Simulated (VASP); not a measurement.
These are PBE GGA, VASP's PBE PAW potentials (set 64) (plane waves; VASP) values and carry that method's errors.

A VASP calculation is set up with these files.

**KPOINTS**
```
Automatic mesh
0
Gamma
1 1 1
0 0 0
```

File POSCAR:
```
Ga36HN36
1
    4.8683178927    -8.4321738171     0.0000000000
    4.8683178927     8.4321738171     0.0000000000
    0.0000000000     0.0000000000    10.5562839806
Ga N H
36 36 1
Direct
  0.2222220000   0.1111110000   0.2500000000
  0.1111110000   0.2222220000   0.0000000000
  0.2246430000   0.1119570000   0.7530580000
  0.1175180000   0.2245660000   0.5032000000
  0.2222220000   0.4444440000   0.2500000000
  0.1111110000   0.5555560000   0.0000000000
  0.2241110000   0.4523460000   0.7536580000
  0.1111110000   0.5555560000   0.5000000000
  0.2222220000   0.7777780000   0.2500000000
  0.1111110000   0.8888890000   0.0000000000
  0.2222220000   0.7777780000   0.7500000000
  0.1111110000   0.8888890000   0.5000000000
  0.5555560000   0.1111110000   0.2500000000
  0.4444440000   0.2222220000   0.0000000000
  0.5555560000   0.1111110000   0.7500000000
  0.4421790000   0.2200230000   0.4968720000
  0.5555560000   0.4444440000   0.2500000000
  0.4444440000   0.5555560000   0.0000000000
  0.5506660000   0.4390110000   0.7534650000
  0.4491410000   0.5550940000   0.4980370000
  0.5555560000   0.7777780000   0.2500000000
  0.4444440000   0.8888890000   0.0000000000
  0.5555560000   0.7777780000   0.7500000000
  0.4444440000   0.8888890000   0.5000000000
  0.8888890000   0.1111110000   0.2500000000
  0.7777780000   0.2222220000   0.0000000000
  0.8888890000   0.1111110000   0.7500000000
  0.7777780000   0.2222220000   0.5000000000
  0.8888890000   0.4444440000   0.2500000000
  0.7777780000   0.5555560000   0.0000000000
  0.8888890000   0.4444440000   0.7500000000
  0.7777780000   0.5555560000   0.5000000000
  0.8888890000   0.7777780000   0.2500000000
  0.7777780000   0.8888890000   0.0000000000
  0.8888890000   0.7777780000   0.7500000000
  0.7777780000   0.8888890000   0.5000000000
  0.2239110000   0.1170520000   0.4344490000
  0.1111110000   0.2222220000   0.1885000000
  0.2222220000   0.1111110000   0.9385000000
  0.1100770000   0.2245640000   0.6884440000
  0.2174900000   0.4446560000   0.4347650000
  0.1111110000   0.5555560000   0.1885000000
  0.2222220000   0.4444440000   0.9385000000
  0.1111110000   0.5555560000   0.6885000000
  0.2222220000   0.7777780000   0.4385000000
  0.1111110000   0.8888890000   0.1885000000
  0.2222220000   0.7777780000   0.9385000000
  0.1111110000   0.8888890000   0.6885000000
  0.5555560000   0.1111110000   0.4385000000
  0.4444440000   0.2222220000   0.1885000000
  0.5555560000   0.1111110000   0.9385000000
  0.4463350000   0.2261090000   0.6891220000
  0.5564100000   0.4405510000   0.4431410000
  0.4444440000   0.5555560000   0.1885000000
  0.5555560000   0.4444440000   0.9385000000
  0.4491910000   0.5598330000   0.6840960000
  0.5555560000   0.7777780000   0.4385000000
  0.4444440000   0.8888890000   0.1885000000
  0.5555560000   0.7777780000   0.9385000000
  0.4444440000   0.8888890000   0.6885000000
  0.8888890000   0.1111110000   0.4385000000
  0.7777780000   0.2222220000   0.1885000000
  0.8888890000   0.1111110000   0.9385000000
  0.7777780000   0.2222220000   0.6885000000
  0.8888890000   0.4444440000   0.4385000000
  0.7777780000   0.5555560000   0.1885000000
  0.8888890000   0.4444440000   0.9385000000
  0.7777780000   0.5555560000   0.6885000000
  0.8888890000   0.7777780000   0.4385000000
  0.7777780000   0.8888890000   0.1885000000
  0.8888890000   0.7777780000   0.9385000000
  0.7777780000   0.8888890000   0.6885000000
  0.3297040000   0.3320540000   0.6021280000
```

### INCAR
```
SYSTEM = Ga36HN36
PREC = Normal; ENCUT = 400; LREAL = Auto
LASPH = .TRUE.; ISYM = 0; NELECT = 286.0
EDIFF = 1E-5; NELM = 100; NELMIN = 4
ALGO = Fast; LMAXMIX = 4
ISMEAR = 0; SIGMA = 0.05
GGA = PE
IBRION = 2; NSW = 60; ISIF = 2
EDIFFG = -0.03
LWAVE = .FALSE.; LCHARG = .FALSE.
```

POTCAR, in this order: Ga N H (PBE.64 set). Program: vasp_gam.

The cell is charged, with a uniform compensating background. The supercell is sampled at Γ alone, which is coarse: total energies, pressure and levels can be off, energies of defects by several tenths of an eV.

### Question
Estimate the energy per atom (σ→0).

### Answer

- energy per atom (σ→0) = -6.089 eV/atom

File OSZICAR:
```
...
RMM:   4    -0.444507219328E+03    0.73861E-05   -0.56398E-05   331   0.174E-02
  43 F= -.44450722E+03 E0= -.44447337E+03  d E =-.194133E-03
       N       E                     dE             d eps       ncg     rms          rms(c)
DAV:   1    -0.444507264658E+03   -0.37944E-04   -0.15698E-02   368   0.325E-01    0.245E-02
RMM:   2    -0.444507286605E+03   -0.21947E-04   -0.27903E-04   360   0.369E-02    0.109E-02
RMM:   3    -0.444507288107E+03   -0.15024E-05   -0.38637E-05   268   0.135E-02    0.691E-03
RMM:   4    -0.444507287310E+03    0.79701E-06   -0.62367E-06   212   0.579E-03
  44 F= -.44450729E+03 E0= -.44447342E+03  d E =-.262116E-03
```

The cell is a supercell with a defect, built from GaN (wurtzite): H_i, charge +3. Hydrogen can give up only one electron, so the other two are taken from the host's valence states: this is no ordinary charge state of H_i, and the holes are smeared over three partly filled levels. The run is not spin-polarised, so no state with unpaired spins was tried.
